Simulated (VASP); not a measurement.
VASP runs on Si (space group Fd-3m) share one base input (PBE GGA, plane waves, VASP's PBE PAW potentials (set 64)) and change the settings named in each case.

### KPOINTS
```
Automatic mesh
0
Gamma
5 5 5
0 0 0
```

**POSCAR**
```
Si
1.0
  0.0000000000   2.7218500000   2.7218500000
  2.7218500000   0.0000000000   2.7218500000
  2.7218500000   2.7218500000   0.0000000000
Si
2
Direct
  0.2500000000   0.2500000000   0.2500000000
  0.0000000000   0.0000000000   0.0000000000
```

### INCAR
```
! general
SYSTEM=Si
PREC  =Accurate
ENCUT =300   ! plane-wave cut-off (eV)
LREAL =.FALSE.   ! projection in real space or not
LASPH =.TRUE.   ! aspherical one-centre terms

! electronic loop
EDIFF =1E-6   ! SCF stop (eV)
NELM  =100
ALGO  =Normal   ! blocked Davidson

! smearing
ISMEAR=0   ! Gaussian
SIGMA =0.01

! functional
GGA   =PE   ! PBE

! ions
ISIF  =2

! output
LWAVE =.FALSE.
LCHARG=.FALSE.
```

POTCAR, in this order: Si (PBE.64 set). Program: vasp_std.

```csv
change,E(σ→0) (eV/atom),pressure (GPa)
base run,-5.3887,1.36
EDIFF = 1E-01,-5.3877,0.90
EDIFF = 1E-02,-5.3886,1.39
EDIFF = 1E-03,-5.3887,1.36
EDIFF = 1E-04,-5.3887,1.35
EDIFF = 1E-05,-5.3887,1.36
EDIFF = 1E-06,-5.3887,1.36
EDIFF = 1E-08,-5.3887,1.35
EDIFF = 1E-10,-5.3887,1.35
EDIFF = 1E-12,-5.3887,1.35
"AEXX = 0.25, HFSCREEN = 0.2, ISYM = 3, LHFCALC = .TRUE., PRECFOCK = Fast, KPOINTS 2×2×2 Γ-centred mesh",-5.1262,6.72
KPOINTS 2×2×2 Γ-centred mesh,-4.1513,8.90
"AEXX = 0.25, HFSCREEN = 0.2, ISYM = 3, LHFCALC = .TRUE., PRECFOCK = Fast, KPOINTS 3×3×3 Γ-centred mesh",-6.0084,1.23
```

 
At EDIFF = 1E-01 the SCF loop stops before the density has settled: the pressure reads 0.90 GPa instead of 1.36 GPa, while the energy hardly moves.

The 2×2×2 and 3×3×3 meshes are too coarse for converged energies or pressures: with PBE alone, going from 5×5×5 to 2×2×2 takes the pressure from 1.36 to 8.90 GPa. The hybrid's effect can be read only against PBE on the same mesh, here 2×2×2, and the hybrid rows aren't converged HSE06 values.

Energies of different potentials or functionals have different zeros.

Left out are runs that ran out of time, are held back, or changed the cell or the kind of run, fixed moments of cells without a moment, rows past the twelfth, gaps on odd meshes, pressures of charged cells and columns that move by less than the noise.

The structure comes from a computed database's Si entry; how it stands against other phases isn't given here. The cell was not relaxed at this level.
